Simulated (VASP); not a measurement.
Level of theory: PBEsol GGA, VASP's PBE PAW potentials (set 64) (plane waves; VASP 6.6.1).

A VASP calculation is set up with these files.

File KPOINTS:
```
Automatic mesh
0
G
 3 3 5
0 0 0
```

INCAR:
```
# general
SYSTEM =FeCl4
PREC   =Accurate
ENCUT  =300
LREAL  =.False.   # projection in real space or not
LASPH  =.True.   # aspherical one-centre terms

# electronic loop
EDIFF  =1E-6
NELM   =100
ALGO   =Normal
LMAXMIX=4   # l cut-off of mixed one-centre charges

# smearing
ISMEAR =-1
SIGMA  =0.05

# functional
GGA    =PS   # PBEsol

# spin
ISPIN  =2   # spin-polarised

# ions
ISIF   =2

# output
LWAVE  =.False.
LCHARG =.False.
LORBIT =11
```

POSCAR:
```
FeCl4
1
    3.8369450000    -4.6014300000     0.0000000000
    3.8369450000     4.6014300000     0.0000000000
    0.0000000000     0.0000000000     3.4963500000
Fe Cl
1 4
Direct
  0.5061640000   0.5002560000   0.5049620000
  0.7263570000   0.2750700000   0.4847760000
  0.2695040000   0.7203820000   0.5051570000
  0.2844090000   0.2962740000   0.0088700000
  0.7135660000   0.7080190000  -0.0037650000
```

POTCAR, in this order: Fe Cl (PBE.64 set). Program: vasp_std. The INCAR's line for the spin-polarised start is left out here.

The resulting files:

**OUTCAR**
```
 ion  position               nearest neighbor table
   1  0.506  0.500  0.505-   2 2.05   3 2.10   5 2.34   4 2.38   5 2.39   4 2.40
   2  0.726  0.275  0.485-   1 2.05
   3  0.270  0.720  0.505-   1 2.10
   4  0.284  0.296  0.009-   1 2.38   1 2.40
   5  0.714  0.708  0.996-   1 2.34   1 2.39
  LATTYP: Found a base centered orthorhombic cell.
 ALAT       =     7.6738900000
 B/A-ratio  =     1.1992431479
 C/A-ratio  =     0.4556163823
 Subroutine PRICEL returns:
 Original cell was already a primitive cell.
 Subroutine GETGRP returns: Found  1 space group operations
The static configuration has the point symmetry C_1 .
The dynamic configuration has the point symmetry C_1 .
The overall configuration has the point symmetry C_1 .
 Subroutine INISYM returns: Found  1 space group operations
 Subroutine IBZKPT returns following result:
 Found     23 irreducible k-points:

 Following reciprocal coordinates:
            Coordinates               Weight
  0.000000  0.000000  0.000000      1.000000
  0.333333  0.000000  0.000000      2.000000
  0.000000  0.333333  0.000000      2.000000
...
```

File OSZICAR:
```
       N       E                     dE             d eps       ncg     rms          rms(c)
DAV:   1     0.238612091068E+03    0.23861E+03   -0.11437E+04  2216   0.869E+02
DAV:   2    -0.785775037165E+00   -0.23940E+03   -0.22976E+03  2696   0.250E+02
DAV:   3    -0.247198777933E+02   -0.23934E+02   -0.23695E+02  2848   0.901E+01
DAV:   4    -0.252753381754E+02   -0.55546E+00   -0.55505E+00  3024   0.180E+01
DAV:   5    -0.252933469725E+02   -0.18009E-01   -0.18006E-01  2944   0.274E+00    0.225E+01
DAV:   6    -0.356533006003E+02   -0.10360E+02   -0.47521E+01  2728   0.118E+02    0.596E+01
DAV:   7    -0.189013614878E+02    0.16752E+02   -0.25994E+01  2408   0.961E+01    0.780E+00
DAV:   8    -0.193180907105E+02   -0.41673E+00   -0.35576E+00  2712   0.107E+01    0.447E+00
DAV:   9    -0.193133051892E+02    0.47855E-02   -0.20034E-01  3576   0.606E+00    0.253E+00
DAV:  10    -0.193072327077E+02    0.60725E-02   -0.36391E-02  2848   0.131E+00    0.155E+00
DAV:  11    -0.193064227143E+02    0.80999E-03   -0.13055E-02  3200   0.170E+00    0.616E-01
DAV:  12    -0.193069031972E+02   -0.48048E-03   -0.19150E-03  3600   0.577E-01    0.334E-01
DAV:  13    -0.193068196656E+02    0.83532E-04   -0.81971E-04  3328   0.434E-01    0.163E-01
DAV:  14    -0.193068906258E+02   -0.70960E-04   -0.19038E-04  3248   0.111E-01    0.699E-02
DAV:  15    -0.193069040812E+02   -0.13455E-04   -0.25651E-05  3144   0.648E-02    0.447E-02
DAV:  16    -0.193069166477E+02   -0.12567E-04   -0.19419E-05  2760   0.293E-02    0.222E-02
DAV:  17    -0.193069205933E+02   -0.39456E-05   -0.27347E-06  2608   0.136E-02    0.132E-02
DAV:  18    -0.193069228575E+02   -0.22642E-05   -0.17062E-06  2272   0.872E-03    0.628E-03
DAV:  19    -0.193069237371E+02   -0.87958E-06   -0.63398E-07  2112   0.962E-03
   1 F= -.19306924E+02 E0= -.19300821E+02  d E =-.122057E-01  mag=     3.5595
```

### OUTCAR
```
------------------------ aborting loop because EDIFF is reached ----------------------------------------
  FORCE on cell =-STRESS in cart. coord.  units (eV):
  Direction    XX          YY          ZZ          XY          YZ          ZX
  --------------------------------------------------------------------------------------
  Total       -0.2028733      2.7949662     -1.5342602      0.4933568     -0.1972728     -0.0262328
  in kB       -2.6327654     36.2713607    -19.9106906      6.4024822     -2.5600850     -0.3404332
  external PRESSURE =       4.5759682 kB  Pullay stress =       0.0000000 kB
  volume of cell :      123.46
      direct lattice vectors                 reciprocal lattice vectors
     3.836945000 -4.601430000  0.000000000     0.130312006 -0.108661873  0.000000000
     3.836945000  4.601430000  0.000000000     0.130312006  0.108661873  0.000000000
     0.000000000  0.000000000  3.496350000     0.000000000  0.000000000  0.286012556
 POSITION                                       TOTAL-FORCE (eV/Angst)
 -----------------------------------------------------------------------------------
      3.86158     -0.02719      1.76552        -0.195586      0.822947     -0.030478
      3.84242     -2.07657      1.69495        -0.092978     -1.096095      0.084378
      3.79814      2.07468      1.76621         0.168561      0.447799     -0.017695
      2.22805      0.05460      0.03101         0.001123     -0.251368     -0.011015
      5.45454     -0.02552      3.48319         0.118880      0.076716     -0.025191
 -----------------------------------------------------------------------------------
    total drift:                               -0.000388      0.000055     -0.000405
  FREE ENERGIE OF THE ION-ELECTRON SYSTEM (eV)
  ---------------------------------------------------
  free  energy   TOTEN  =       -19.3069237371 eV

  energy  without entropy=      -19.2947180790  energy(sigma->0) =      -19.30082091

 total charge

# of ion       s       p       d       tot
------------------------------------------
    1        0.412   0.605   6.038   7.054
    2        1.606   3.450   0.000   5.056
    3        1.605   3.441   0.000   5.046
    4        1.602   3.434   0.000   5.036
    5        1.601   3.441   0.000   5.043
--------------------------------------------------
tot          6.826  14.371   6.038  27.235

 magnetization (x)

# of ion       s       p       d       tot
------------------------------------------
    1        0.012   0.018   2.733   2.763
    2        0.004   0.193   0.000   0.197
    3        0.004   0.172   0.000   0.176
    4        0.005   0.065   0.000   0.070
    5        0.005   0.072   0.000   0.077
--------------------------------------------------
tot          0.030   0.521   2.733   3.283
```
(Selected blocks of OUTCAR.)

At this cut-off the stress carries a Pulay error, which pulls relaxed volumes low. The run has a spin-polarised start. Other spin orders were not tried in this run.

The structure comes from a computed database's FeCl4 entry; how it stands against other phases isn't given here. The cell was not relaxed at this level, atoms are displaced from their ideal sites. The k-mesh is coarse (spacing up to 0.36 per Å, 2π included), so the numbers may not be converged in it.
